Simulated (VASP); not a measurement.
Computed with PBE GGA, VASP's PBE PAW potentials (set 64) (plane waves; VASP).

Input for VASP

**POSCAR**
```
GaN
1.0
  0.0000000000   2.2750713725   2.2750713725
  2.2750713725   0.0000000000   2.2750713725
  2.2750713725   2.2750713725   0.0000000000
Ga N
1 1
Cartesian
  0.0000000000   0.0000000000   0.0000000000
  1.1375356862   1.1375356862   1.1375356862
```

### KPOINTS
```
Automatic mesh
0
Gamma
9 9 9
0 0 0
```

### INCAR
```
SYSTEM  =  GaN
PREC  =  Accurate; ENCUT  =  520; LREAL  =  .False.
LASPH  =  .True.
EDIFF  =  1E-8; NELM  =  100; ALGO  =  Normal
LMAXMIX  =  4
ISMEAR  =  0; SIGMA  =  0.05
GGA  =  PE
IBRION  =  1; NSW  =  30; ISIF  =  2
EDIFFG  =  -0.001
LWAVE  =  .False.; LCHARG  =  .False.
```

POTCAR, in this order: Ga_d N (PBE.64 set). Program: vasp_std.

What VASP printed:

File OSZICAR:
```
       N       E                     dE             d eps       ncg     rms          rms(c)
DAV:   1     0.864266858740E+02    0.86427E+02   -0.99093E+03   982   0.244E+03
DAV:   2    -0.708813435510E+01   -0.93515E+02   -0.88494E+02  1035   0.349E+02
DAV:   3    -0.139935932010E+02   -0.69055E+01   -0.68624E+01  1050   0.865E+01
DAV:   4    -0.141079210366E+02   -0.11433E+00   -0.11424E+00  1097   0.121E+01
DAV:   5    -0.141095612029E+02   -0.16402E-02   -0.16401E-02  1013   0.118E+00    0.762E+00
DAV:   6    -0.121533185335E+02    0.19562E+01   -0.60267E+00  1385   0.477E+01    0.268E+00
DAV:   7    -0.121621952545E+02   -0.88767E-02   -0.34152E-01   915   0.817E+00    0.177E+00
DAV:   8    -0.121587941885E+02    0.34011E-02   -0.76192E-02  1038   0.436E+00    0.848E-01
DAV:   9    -0.121531437426E+02    0.56504E-02   -0.22006E-02  1372   0.363E+00    0.207E-01
DAV:  10    -0.121535344461E+02   -0.39070E-03   -0.17999E-03  1045   0.670E-01    0.900E-02
DAV:  11    -0.121534444704E+02    0.89976E-04   -0.35202E-04  1380   0.360E-01    0.100E-02
DAV:  12    -0.121534504358E+02   -0.59654E-05   -0.32821E-05   960   0.766E-02    0.845E-03
DAV:  13    -0.121534502221E+02    0.21379E-06   -0.17121E-06  1098   0.126E-02    0.220E-03
DAV:  14    -0.121534501731E+02    0.48944E-07   -0.11973E-07  1039   0.332E-03    0.440E-04
DAV:  15    -0.121534501708E+02    0.23492E-08   -0.58579E-09   575   0.850E-04
   1 F= -.12153450E+02 E0= -.12153450E+02  d E =-.121535E+02
```

**OUTCAR**
```
------------------------ aborting loop because EDIFF is reached ----------------------------------------
  FORCE on cell =-STRESS in cart. coord.  units (eV):
  Direction    XX          YY          ZZ          XY          YZ          ZX
  --------------------------------------------------------------------------------------
  Total       -0.0150464     -0.0150464     -0.0150464      0.0000000     -0.0000000      0.0000000
  in kB       -1.0235936     -1.0235936     -1.0235936      0.0000000     -0.0000000      0.0000000
  external PRESSURE =      -1.0235936 kB  Pullay stress =       0.0000000 kB
  volume of cell :       23.55
      direct lattice vectors                 reciprocal lattice vectors
     0.000000000  2.275071372  2.275071372    -0.219773325  0.219773325  0.219773325
     2.275071372  0.000000000  2.275071372     0.219773325 -0.219773325  0.219773325
     2.275071372  2.275071372  0.000000000     0.219773325  0.219773325 -0.219773325
  FREE ENERGIE OF THE ION-ELECTRON SYSTEM (eV)
  ---------------------------------------------------
  free  energy   TOTEN  =       -12.1534501708 eV

  energy  without entropy=      -12.1534501708  energy(sigma->0) =      -12.15345017

 reached required accuracy - stopping structural energy minimisation
```
(Selected blocks of OUTCAR.)

The compound is GaN in the zinc blende structure, a metastable form; wurtzite is the usual one. It was relaxed first.
